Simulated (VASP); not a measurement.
Method: PBEsol GGA, VASP's PBE PAW potentials (set 64) (plane waves; VASP).

VASP ran on this input.

**INCAR**
```
SYSTEM = BeI2
GGA = PS   # PBEsol
SIGMA = 0.05
LREAL = .False.   # projection in real space or not
NELM = 100
NSW = 60   # most ionic steps
LMAXMIX = 4   # l cut-off of mixed one-centre charges
LWAVE = .False.
IBRION = 2
EDIFF = 1E-6   # SCF stop (eV)
ISMEAR = 0
PREC = Accurate
EDIFFG = -0.02   # ionic stop
ISIF = 3   # ions, shape and volume
LASPH = .True.
LCHARG = .False.
ALGO = Normal
ENCUT = 400
```

KPOINTS:
```
Automatic
0
G
 5 5 5
0 0 0
```

POSCAR:
```
BeI2
1
   -3.1166778009     5.7727137720     3.0243338257
    3.1166778009    -5.7727137720     3.0243338257
    3.1166778009     5.7727137720    -3.0243338257
Be I
2 4
Direct
  0.2500000000   0.2500000000   0.0000000000
  0.7500000000   0.7500000000   0.0000000000
  0.6149876205   0.2877183836   0.9027060041
  0.3850123795   0.7122816164   0.0972939959
  0.8850123795   0.7877183836   0.6727307631
  0.1149876205   0.2122816164   0.3272692369
```

POTCAR, in this order: Be I (PBE.64 set). Program: vasp_std.

What VASP printed:

OSZICAR:
```
       N       E                     dE             d eps       ncg     rms          rms(c)
DAV:   1     0.161837968910E+03    0.16184E+03   -0.10075E+04  1080   0.103E+03
DAV:   2    -0.442943387297E+01   -0.16627E+03   -0.16095E+03  1556   0.176E+02
DAV:   3    -0.180731915727E+02   -0.13644E+02   -0.13605E+02  1292   0.607E+01
DAV:   4    -0.184680721520E+02   -0.39488E+00   -0.39425E+00  1496   0.122E+01
DAV:   5    -0.184747857642E+02   -0.67136E-02   -0.67104E-02  1260   0.165E+00    0.910E+00
DAV:   6    -0.182962316478E+02    0.17855E+00   -0.32742E-01  1292   0.278E+00    0.429E+00
DAV:   7    -0.182654068119E+02    0.30825E-01   -0.17624E-01  1260   0.198E+00    0.125E+00
DAV:   8    -0.182668522207E+02   -0.14454E-02   -0.17089E-02  1256   0.759E-01    0.575E-01
DAV:   9    -0.182672747598E+02   -0.42254E-03   -0.10562E-03  1276   0.210E-01    0.158E-01
DAV:  10    -0.182673561774E+02   -0.81418E-04   -0.49531E-04  1228   0.115E-01    0.183E-02
DAV:  11    -0.182673849234E+02   -0.28746E-04   -0.72975E-05  1368   0.438E-02    0.180E-02
DAV:  12    -0.182673936769E+02   -0.87535E-05   -0.82949E-06  1236   0.165E-02    0.870E-03
DAV:  13    -0.182673968708E+02   -0.31939E-05   -0.39452E-06  1264   0.107E-02    0.338E-03
DAV:  14    -0.182673970654E+02   -0.19462E-06   -0.42501E-07   840   0.351E-03
   1 F= -.18267397E+02 E0= -.18267397E+02  d E =-.182674E+02
       N       E                     dE             d eps       ncg     rms          rms(c)
DAV:   1    -0.182679841783E+02   -0.58731E-03   -0.17863E-02  1244   0.651E-01    0.631E-02
DAV:   2    -0.182679020053E+02    0.82173E-04   -0.73155E-04  1248   0.154E-01    0.345E-02
DAV:   3    -0.182678536828E+02    0.48322E-04   -0.89201E-05  1276   0.467E-02    0.195E-02
DAV:   4    -0.182678509642E+02    0.27186E-05   -0.85116E-06  1260   0.153E-02    0.162E-02
DAV:   5    -0.182678509515E+02    0.12732E-07   -0.10681E-06   800   0.641E-03
   2 F= -.18267851E+02 E0= -.18267851E+02  d E =-.453886E-03
       N       E                     dE             d eps       ncg     rms          rms(c)
DAV:   1    -0.182698248436E+02   -0.19739E-02   -0.16091E-01  1220   0.195E+00    0.192E-01
DAV:   2    -0.182690821608E+02    0.74268E-03   -0.66166E-03  1248   0.462E-01    0.103E-01
DAV:   3    -0.182686469693E+02    0.43519E-03   -0.80593E-04  1268   0.140E-01    0.588E-02
DAV:   4    -0.182686217559E+02    0.25213E-04   -0.76943E-05  1440   0.459E-02    0.490E-02
DAV:   5    -0.182686213584E+02    0.39759E-06   -0.12071E-05  1308   0.192E-02    0.897E-03
DAV:   6    -0.182686217151E+02   -0.35669E-06   -0.13444E-06   792   0.681E-03
   3 F= -.18268622E+02 E0= -.18268622E+02  d E =-.122465E-02
       N       E                     dE             d eps       ncg     rms          rms(c)
DAV:   1    -0.182688460756E+02   -0.22472E-03   -0.22838E-02  1228   0.736E-01    0.714E-02
DAV:   2    -0.182687418361E+02    0.10424E-03   -0.93556E-04  1244   0.174E-01    0.385E-02
DAV:   3    -0.182686804508E+02    0.61385E-04   -0.11348E-04  1276   0.527E-02    0.223E-02
DAV:   4    -0.182686770196E+02    0.34312E-05   -0.11012E-05  1324   0.173E-02    0.186E-02
DAV:   5    -0.182686770541E+02   -0.34496E-07   -0.14195E-06   804   0.737E-03
   4 F= -.18268677E+02 E0= -.18268677E+02  d E =-.127999E-02
       N       E                     dE             d eps       ncg     rms          rms(c)
DAV:   1    -0.182701902961E+02   -0.15133E-02   -0.29688E-02  1120   0.756E-01    0.177E-01
DAV:   2    -0.182692387757E+02    0.95152E-03   -0.17622E-03  1256   0.224E-01    0.841E-02
DAV:   3    -0.182689852698E+02    0.25351E-03   -0.80178E-04  1208   0.117E-01    0.555E-02
DAV:   4    -0.182689800652E+02    0.52046E-05   -0.16342E-05  1448   0.260E-02    0.530E-02
DAV:   5    -0.182689756799E+02    0.43853E-05   -0.22846E-05  1224   0.219E-02    0.991E-03
DAV:   6    -0.182689759315E+02   -0.25158E-06   -0.17412E-06   772   0.745E-03
   5 F= -.18268976E+02 E0= -.18268976E+02  d E =-.298877E-03
```

File OUTCAR:
```
------------------------ aborting loop because EDIFF is reached ----------------------------------------
  FORCE on cell =-STRESS in cart. coord.  units (eV):
  Direction    XX          YY          ZZ          XY          YZ          ZX
  --------------------------------------------------------------------------------------
  Total       -0.1017626     -0.1196858     -0.0046901     -0.0000000      0.0000000      0.0000000
  in kB       -0.7547812     -0.8877190     -0.0347866     -0.0000000      0.0000000      0.0000000
  external PRESSURE =      -0.5590956 kB  Pullay stress =       0.0000000 kB
  volume of cell :      216.01
      direct lattice vectors                 reciprocal lattice vectors
    -3.122109243  5.762272160  3.001760293     0.000000000  0.086771327  0.166568930
     3.122109243 -5.762272160  3.001760293     0.160148144  0.000000000  0.166568930
     3.122109243  5.762272160 -3.001760293     0.160148144  0.086771327  0.000000000
 POSITION                                       TOTAL-FORCE (eV/Angst)
 -----------------------------------------------------------------------------------
      0.00000      0.00000      1.50088         0.000000     -0.000000      0.000000
      0.00000      0.00000      4.50264        -0.000000     -0.000000      0.000000
      1.78848      7.09505      0.00000         0.000191      0.004004     -0.000000
      1.33363     -1.33277      3.00176        -0.000191     -0.004004      0.000000
      1.78848      4.42950      3.00176         0.000191     -0.004004      0.000000
      1.33363      1.33277      0.00000        -0.000191      0.004004     -0.000000
 -----------------------------------------------------------------------------------
    total drift:                                0.000000      0.000000     -0.000000
  FREE ENERGIE OF THE ION-ELECTRON SYSTEM (eV)
  ---------------------------------------------------
  free  energy   TOTEN  =       -18.2689759315 eV

  energy  without entropy=      -18.2689759315  energy(sigma->0) =      -18.26897593

 reached required accuracy - stopping structural energy minimisation
```
(Selected blocks of OUTCAR.)

File CONTCAR:
```
BeI2
   1.00000000000000
    -3.1221092425758519    5.7622721598642705    3.0017602928316620
     3.1221092425758519   -5.7622721598642705    3.0017602928316620
     3.1221092425758519    5.7622721598642705   -3.0017602928316620
  Be              I
     2     4
Direct
     0.2500000000000000    0.2500000000000000    0.0000000000000000
     0.7500000000000000    0.7500000000000000    0.0000000000000000
     0.6156464893249883    0.2864220727402110    0.9020685620651921
     0.3843535106750116    0.7135779272597890    0.0979314379348078
     0.8843535106750117    0.7864220727402110    0.6707755834152225
     0.1156464893249883    0.2135779272597890    0.3292244165847774
```

Without a dispersion term in the relaxation, distances and binding between the weakly bound layers, chains or molecules are unreliable, and so is what depends on them.

The structure comes from a computed database's BeI2 entry (Ibam), a phase known from measurement. This run relaxes it. Symmetry was kept, so distortions that lower it aren't found. The start is the result of an earlier pass.
